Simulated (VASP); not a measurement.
# 1T-SnS2 monolayer and its bilayer, part 8 of 8

What are the lattice, gap and band positions of 1T-SnS2 monolayer, and what does a second sheet change?

VASP 6.6.1, plane waves and PAW; the level of theory is named at each step.

So far. Step 12 (A rigid stacking): Energy at zero smearing: -83.33822 eV. Step 13 (Relaxing the bilayer): The run ended after 8 ionic steps, 0.000 eV below its first step, once the forces on the free atoms met EDIFFG = -0.004.

### 14. Levels and bands of the bilayer

Level of this step: r2SCAN with rVV10; plane waves and PAW (Sn, S) (VASP).

The same static run as for one sheet shows what the neighbour does to the levels.

Contents of INCAR:

```
SYSTEM = SnS2
PREC = Normal
ENCUT = 350
EDIFF = 1E-06
NELM = 120
ISMEAR = 0
SIGMA = 0.03
LREAL = .FALSE.
ALGO = Normal
METAGGA = R2SCAN
LUSE_VDW = .TRUE.
IVDW_NL = 2
BPARAM = 11.95
CPARAM = 0.0093
LASPH = .TRUE.
NBANDS = 22
LORBIT = 11
LWAVE = .FALSE.
LCHARG = .FALSE.
KPAR = 4
IDIPOL = 3
LDIPOL = .TRUE.
DIPOL = 0.5 0.5 0.5
LVHAR = .TRUE.
LVACPOTAV = .TRUE.
NEDOS = 1500
```

Contents of POSCAR:

```
SnS2
1.0
    3.6508652752      0.0000000000      0.0000000000
   -1.8254326376      3.1617420741      0.0000000000
    0.0000000000      0.0000000000     25.9669818592
Sn S
2 4
Direct
    0.0000000000      0.0000000000      0.3840539345
    0.0000000000      0.0000000000      0.6159460655
    0.3333333300      0.6666666700      0.3275435302
    0.6666666700      0.3333333300      0.4405829960
    0.3333333300      0.6666666700      0.5594170040
    0.6666666700      0.3333333300      0.6724564698
```

Contents of KPOINTS:

```
Automatic mesh
0
Gamma
9 9 1
0 0 0
```

Contents of KPOINTS_OPT:

```
Line mode
14
Line-mode
Reciprocal
  0.00000000   0.00000000   0.00000000 GAMMA
  0.50000000   0.00000000   0.00000000 M

  0.50000000   0.00000000   0.00000000 M
  0.33333333   0.33333333   0.00000000 K

  0.33333333   0.33333333   0.00000000 K
  0.00000000   0.00000000   0.00000000 GAMMA
```

PAW data sets: Sn and S (PBE family, release 64).

Started as:

```console
$ mpirun -np 4 vasp_std
```

The program printed:

```text
[... set-up lines as in an earlier step ...]
 entering main loop
       N       E                     dE             d eps       ncg     rms          rms(c)
Total rVV10 correction in eV:      1.1280675    49.4425864
Total rVV10 correction in eV:      1.1280675    49.4425864
Total rVV10 correction in eV:      1.1280675    49.4425864
Total rVV10 correction in eV:      1.1280675    49.4425864
DAV:   1     0.142999589111E+03    0.14300E+03   -0.93093E+03   528   0.815E+02
DAV:   2    -0.639824772382E+02   -0.20698E+03   -0.20000E+03   796   0.186E+02
DAV:   3    -0.888337561282E+02   -0.24851E+02   -0.24564E+02   636   0.724E+01
DAV:   4    -0.896270605516E+02   -0.79330E+00   -0.78944E+00   716   0.152E+01
DAV:   5    -0.896521525509E+02   -0.25092E-01   -0.25084E-01   672   0.265E+00    0.121E+01
Total rVV10 correction in eV:      1.1503662    49.4431460
Total rVV10 correction in eV:      1.1503662    49.4431460
Total rVV10 correction in eV:      1.1503662    49.4431460
Total rVV10 correction in eV:      1.1503662    49.4431460
DAV:   6    -0.833607860851E+02    0.62914E+01   -0.27377E+00   624   0.902E+00    0.102E+01
Total rVV10 correction in eV:      1.1776844    49.4426834
Total rVV10 correction in eV:      1.1776844    49.4426834
Total rVV10 correction in eV:      1.1776844    49.4426834
Total rVV10 correction in eV:      1.1776844    49.4426834
DAV:   7    -0.833583544448E+02    0.24316E-02   -0.96201E-01   660   0.479E+00    0.129E+00
Total rVV10 correction in eV:      1.1731977    49.4427289
Total rVV10 correction in eV:      1.1731977    49.4427289
Total rVV10 correction in eV:      1.1731977    49.4427289
Total rVV10 correction in eV:      1.1731977    49.4427289
DAV:   8    -0.833358846594E+02    0.22470E-01   -0.10559E-01   654   0.171E+00    0.136E+00
Total rVV10 correction in eV:      1.1760065    49.4426110
Total rVV10 correction in eV:      1.1760065    49.4426110
Total rVV10 correction in eV:      1.1760065    49.4426110
Total rVV10 correction in eV:      1.1760065    49.4426110
DAV:   9    -0.833382656429E+02   -0.23810E-02   -0.87449E-03   712   0.537E-01    0.170E-01
Total rVV10 correction in eV:      1.1770473    49.4426001
Total rVV10 correction in eV:      1.1770473    49.4426001
Total rVV10 correction in eV:      1.1770473    49.4426001
Total rVV10 correction in eV:      1.1770473    49.4426001
DAV:  10    -0.833384246624E+02   -0.15902E-03   -0.63020E-04   684   0.152E-01    0.117E-01
Total rVV10 correction in eV:      1.1778516    49.4425959
Total rVV10 correction in eV:      1.1778516    49.4425959
Total rVV10 correction in eV:      1.1778516    49.4425959
Total rVV10 correction in eV:      1.1778516    49.4425959
DAV:  11    -0.833387027636E+02   -0.27810E-03   -0.35897E-04   674   0.114E-01    0.791E-02
Total rVV10 correction in eV:      1.1780421    49.4425965
Total rVV10 correction in eV:      1.1780421    49.4425965
Total rVV10 correction in eV:      1.1780421    49.4425965
Total rVV10 correction in eV:      1.1780421    49.4425965
DAV:  12    -0.833387125042E+02   -0.97406E-05   -0.34982E-05   660   0.407E-02    0.237E-02
Total rVV10 correction in eV:      1.1781826    49.4425988
Total rVV10 correction in eV:      1.1781826    49.4425988
Total rVV10 correction in eV:      1.1781826    49.4425988
Total rVV10 correction in eV:      1.1781826    49.4425988
DAV:  13    -0.833387675763E+02   -0.55072E-04   -0.20195E-05   666   0.252E-02    0.102E-02
Total rVV10 correction in eV:      1.1782556    49.4426008
Total rVV10 correction in eV:      1.1782556    49.4426008
Total rVV10 correction in eV:      1.1782556    49.4426008
Total rVV10 correction in eV:      1.1782556    49.4426008
DAV:  14    -0.833388007226E+02   -0.33146E-04   -0.32059E-06   574   0.128E-02    0.607E-03
Total rVV10 correction in eV:      1.1782687    49.4426022
Total rVV10 correction in eV:      1.1782687    49.4426022
Total rVV10 correction in eV:      1.1782687    49.4426022
Total rVV10 correction in eV:      1.1782687    49.4426022
DAV:  15    -0.833388148306E+02   -0.14108E-04   -0.55166E-07   488   0.608E-03    0.603E-03
Total rVV10 correction in eV:      1.1783033    49.4426085
Total rVV10 correction in eV:      1.1783033    49.4426085
Total rVV10 correction in eV:      1.1783033    49.4426085
Total rVV10 correction in eV:      1.1783033    49.4426085
DAV:  16    -0.833388575375E+02   -0.42707E-04   -0.38224E-06   576   0.102E-02    0.333E-03
Total rVV10 correction in eV:      1.1783007    49.4426153
Total rVV10 correction in eV:      1.1783007    49.4426153
Total rVV10 correction in eV:      1.1783007    49.4426153
Total rVV10 correction in eV:      1.1783007    49.4426153
DAV:  17    -0.833388750856E+02   -0.17548E-04   -0.17723E-06   574   0.785E-03    0.209E-03
Total rVV10 correction in eV:      1.1782977    49.4426285
Total rVV10 correction in eV:      1.1782977    49.4426285
Total rVV10 correction in eV:      1.1782977    49.4426285
Total rVV10 correction in eV:      1.1782977    49.4426285
DAV:  18    -0.833388827044E+02   -0.76188E-05   -0.18581E-06   554   0.690E-03    0.193E-03
Total rVV10 correction in eV:      1.1782882    49.4426380
Total rVV10 correction in eV:      1.1782882    49.4426380
Total rVV10 correction in eV:      1.1782882    49.4426380
Total rVV10 correction in eV:      1.1782882    49.4426380
DAV:  19    -0.833388854320E+02   -0.27276E-05   -0.26066E-07   476   0.405E-03    0.559E-04
Total rVV10 correction in eV:      1.1782892    49.4426401
Total rVV10 correction in eV:      1.1782892    49.4426401
Total rVV10 correction in eV:      1.1782892    49.4426401
Total rVV10 correction in eV:      1.1782892    49.4426401
DAV:  20    -0.833388860741E+02   -0.64219E-06   -0.85893E-08   438   0.256E-03
 [... a notice as in an earlier step ...]

Total rVV10 correction in eV:      1.1782802    49.4426499
Total rVV10 correction in eV:      1.1782802    49.4426499
Total rVV10 correction in eV:      1.1782802    49.4426499
Total rVV10 correction in eV:      1.1782802    49.4426499
Total rVV10 correction in eV:      1.1782828    49.4426469
Total rVV10 correction in eV:      1.1782828    49.4426469
Total rVV10 correction in eV:      1.1782828    49.4426469
Total rVV10 correction in eV:      1.1782828    49.4426469
   1 F= -.83338886E+02 E0= -.83338886E+02  d E =-.883162E-11
 Start KPOINTS_OPT (optional k-point list driver)
k-point batch [1-12\42]
       N       E                     dE             ncg
DAV:   1     0.128512421600E+03   -0.34324E+04      528
DAV:   2    -0.238805964008E+04   -0.25166E+04      820
DAV:   3    -0.269986446655E+04   -0.31180E+03      630
DAV:   4    -0.270935067666E+04   -0.94862E+01      776
DAV:   5    -0.270960082934E+04   -0.25015E+00      714
DAV:   6    -0.270960617409E+04   -0.53448E-02      792
DAV:   7    -0.270960630345E+04   -0.12935E-03      714
DAV:   8    -0.270960630738E+04   -0.39305E-05      560
DAV:   9    -0.270960630768E+04   -0.30244E-06      458
[...]
k-point batch [37-42\42]
       N       E                     dE             ncg
DAV:   1     0.415421951445E+04   -0.43784E+03      264
DAV:   2     0.293091859780E+04   -0.12233E+04      402
DAV:   3     0.277405858462E+04   -0.15686E+03      332
DAV:   4     0.276924262385E+04   -0.48160E+01      410
DAV:   5     0.276916444896E+04   -0.78175E-01      380
DAV:   6     0.276916319487E+04   -0.12541E-02      402
DAV:   7     0.276916316570E+04   -0.29171E-04      386
DAV:   8     0.276916316520E+04   -0.49948E-06      258
```

Elapsed: 81 s, on 4 MPI ranks of Intel Xeon 6975P-C (Granite Rapids), shared host; peak memory 1.4 GiB.

OUTCAR, selected parts (step 14):

```text
   NELECT =      32.0000    total number of electrons

 E-fermi :  -2.2962

 k-point     1 :       0.0000    0.0000    0.0000
  band No.  band energies     occupation
    ...
     12      -2.8622      2.00000
     13      -2.5825      2.00000
     14      -2.5824      2.00000
     15      -2.5313      2.00000
     16      -2.5313      2.00000
     17       0.3677      0.00000
     18       0.9064      0.00000
     19       1.9279      0.00000
     20       1.9634      0.00000
     21       3.4431      0.00000
    ...

  Total        0.0984985      0.0984985     -0.0858729      0.0000000      0.0000000      0.0000000
  in kB        0.5264978      0.5264978     -0.4590109      0.0000000      0.0000000      0.0000000
  external PRESSURE =       0.1979949 kB  Pullay stress =       0.0000000 kB

 POSITION                                       TOTAL-FORCE (eV/Angst)
 -----------------------------------------------------------------------------------
      0.00000      0.00000      9.97272        -0.000000     -0.000000      0.003392
      0.00000      0.00000     15.99426         0.000000      0.000000     -0.003392
     -0.00000      2.10783      8.50532        -0.000000      0.000000      0.003476
      1.82543      1.05391     11.44061         0.000000      0.000000      0.000349
     -0.00000      2.10783     14.52637         0.000000      0.000000     -0.000349
      1.82543      1.05391     17.46166        -0.000000     -0.000000     -0.003476
 -----------------------------------------------------------------------------------
    total drift:                               -0.000000      0.000000      0.000000

  FREE ENERGIE OF THE ION-ELECTRON SYSTEM (eV)
  ---------------------------------------------------
  free  energy   TOTEN  =       -83.3388860741 eV

  energy  without entropy=      -83.3388860741  energy(sigma->0) =      -83.33888607

 vacuum level on the upper side and lower side of the slab         4.657         4.657

[... 9 parts as in an earlier step ...]

[... 9 further parts left out ...]
```

This step gave:

```
electronic steps                                  : 20
Fermi energy                                      : -2.296 eV
least gap on mesh and path                        : 1.891 eV
least direct gap on mesh and path                 : 2.129 eV
vacuum levels                                     : 4.657, 4.657 eV
ionisation potentials of the upper and lower face : 7.070, 7.070 eV
electron affinities of the upper and lower face   : 5.179, 5.179 eV
```

The electronic bands at the labelled points (eV, zero at the valence-band top; v1 is the highest filled band, c1 the lowest empty one):

| point | v4 | v3 | v2 | v1 | c1 | c2 | c3 | c4 |
| --- | --- | --- | --- | --- | --- | --- | --- | --- |
| Γ | -0.17 | -0.17 | -0.12 | -0.12 | 2.78 | 3.32 | 4.34 | 4.38 |
| 0.54 of the way | -0.85 | -0.31 | -0.18 | -0.07 | 2.74 | 2.98 | 5.46 | 5.66 |
| M | -0.65 | -0.53 | -0.38 | -0.24 | 1.89 | 1.99 | 5.21 | 5.31 |
| 0.46 of the way | -0.88 | -0.74 | -0.56 | -0.37 | 2.60 | 2.68 | 6.12 | 6.28 |
| K | -0.93 | -0.93 | -0.49 | -0.49 | 2.83 | 3.29 | 6.42 | 6.42 |
| 0.54 of the way | -0.86 | -0.75 | -0.51 | -0.12 | 3.33 | 3.36 | 6.00 | 6.11 |
| Γ | -0.17 | -0.17 | -0.12 | -0.12 | 2.78 | 3.32 | 4.34 | 4.38 |

Of the projections kept (Sn, S), the largest for each band there; the rest of the weight can lie on other orbitals:

| point | v4 | v3 | v2 | v1 | c1 | c2 | c3 | c4 |
| --- | --- | --- | --- | --- | --- | --- | --- | --- |
| Γ | S 0.84 | S 0.84 | S 0.84 | S 0.84 | S 0.52 | S 0.53 | Sn 0.74 | Sn 0.74 |
| M | S 0.86 | S 0.87 | S 0.86 | S 0.86 | Sn 0.56 | Sn 0.57 | Sn 0.67 | Sn 0.57 |
| K | S 0.88 | S 0.88 | S 0.88 | S 0.88 | S 0.53 | S 0.56 | Sn 0.59 | Sn 0.59 |
| Γ | S 0.84 | S 0.84 | S 0.84 | S 0.84 | S 0.52 | S 0.53 | Sn 0.74 | Sn 0.74 |

The planar average of the electrostatic potential oscillates, so the rows of the table below give means over windows of 1 Å about each position, cut where the curve ends. Its maxima inside the range that stand out by 2 % of the span (Å: eV): 9.2: -5.56, 10.7: -5.51, 13.0: 6.41, 15.3: -5.51, 16.8: -5.56. Its minima: 8.5: -9.11, 10.0: -8.54, 11.4: -9.08, 14.6: -9.08, 16.0: -8.54, 17.4: -9.11.

Zero at the Fermi level. Planar average of the electrostatic potential against height; means over each step:

| height (Å) | planar average of the electrostatic potential (eV) |
| --- | --- |
| 0 | 6.95 |
| 1 | 6.95 |
| 2 | 6.95 |
| 3 | 6.95 |
| 4 | 6.95 |
| 5 | 6.95 |
| 6 | 6.93 |
| 7 | 6.43 |
| 8 | -1.72 |
| 9 | -7.08 |
| 10 | -7.82 |
| 11 | -7.19 |
| 12 | -0.942 |
| 13 | 6.08 |
| 14 | -1.41 |
| 15 | -7.13 |
| 16 | -7.82 |
| 17 | -7.16 |
| 18 | -1.25 |
| 19 | 6.49 |
| 20 | 6.94 |
| 21 | 6.95 |
| 22 | 6.95 |
| 23 | 6.95 |
| 24 | 6.95 |
| 25 | 6.95 |

Density of states in the PAW spheres, an atom over height of the layer and energy from the Fermi level.

Ten even steps from '0' (0.00 states/eV) to '9' (1.30 states/eV), each cell a mean:
```
000000
101101
829928
838838
413314
322223
222222
443344
343343
121121
222222
121121
132231
010010
010010
021120
020020
010010
141141
161161
000000
000000
```
Columns: height of the layer (Å) from 8.5 to 17.5 (not evenly spaced); rows upwards: energy from the Fermi level (eV) from -7.9 to 0.5.

The map of layer states is cut here 0.5 eV above the Fermi level, so it leaves out the states above that.

The vacuum level lies 7.07 eV above the highest filled level at the upper face; both faces agree, as the slab has next to no dipole.

The program found no field-free point at its default tolerance, but its printed level agrees with the flat part of the planar average.

### 15. Derived quantities

This step: monolayer and bilayer, r2SCAN + rVV10; plane waves and PAW (VASP 6.6.1).

This step runs nothing: it gathers the runs above.

This step gave:

```yaml
polarisability_per_area_of_the_slab_or_monolayer: 0.3725 Å
binding_energy: -15.40 meV/Å²
interlayer_gap: 3.086 Å
bilayer_gap: 1.891 eV
bilayer_level_below_vacuum: 7.070 eV
lattice_a: 3.651 Å
lattice_b: 3.651 Å
thickness: 2.933 Å
monolayer_gap: 1.951 eV
ionisation_potential_at_the_upper_face: 7.101 eV
```

VASP counts both for electrons: a positive EFIELD is a field along -c, and a positive dipole, in electrons times A, points along -c. Field, by row:

| EFIELD (eV/Å) | dipole along z of the monolayer (e Å) | energy change of the monolayer (eV) |
| --- | --- | --- |
| -0.1 | -0.02986 | -0.001494 |
| 0 | 0 | 0 |
| 0.1 | 0.02986 | -0.001494 |

Rigid sheets, 3.1 Å apart. Stackings, by row:

| stacking | energy above the lowest (meV/Å²) |
| --- | --- |
| same orientation, shift 0.00 0.00 | 0 |
| turned by 180 degrees, shift 0.33 0.67 | 0.04721 |
| same orientation, shift 0.67 0.33 | 0.6138 |
| same orientation, shift 0.33 0.67 | 17.49 |
| turned by 180 degrees, shift 0.00 0.00 | 18.32 |

The polarisability is the slope of the dipole against the field, as a volume for each unit of area.

### 16. What came out

```json
{
 "lattice a": "3.65 Å",
 "monolayer gap": "1.95 eV",
 "binding energy": "-15.4 meV/Å²",
 "interlayer gap": "3.09 Å",
 "bilayer gap": "1.89 eV",
 "polarisability per area of the slab or monolayer": "0.372 Å"
}
```

**Reading.** The monolayer relaxes to a = 3.651 Å and has a gap of 1.95 eV. The ionisation potential is 7.10 eV at both faces. Of 5 rigid stackings the lowest has the upper sheet in the same orientation and shifted by (0.00, 0.00) in cell vectors, and the highest lies 18.3 meV/Å² above it. Relaxed, the sheets lie 3.09 Å apart and bind by 15.4 meV/Å². The next stacking lies close, and only the lowest was relaxed, so the order could change. The second sheet narrows the gap, to 1.89 eV. All runs are without spin polarisation. The bilayer keeps the monolayer's lattice, and only high-symmetry stackings were tried. Semilocal gaps are too small. The run with spin-orbit coupling gave no result.

[Lines on the potential files, build, host, timing and source positions are cut from VASP's logs without a mark.]

[Logs are printed without paths, hosts, clocks, repeated set-up lines and the standing remarks that a program may print on its own settings, such as how far it seeks lower states.]

[Hosts, paths, dates, database ids (printed as entryN), source tags and the programs' standing remarks are cut or masked in the printed files.]

[Runs that stopped without an error message from VASP are left out.]

[In band tables of VASP the shares of atoms and orbitals are scaled to a sum of 1 inside the atoms' spheres.]
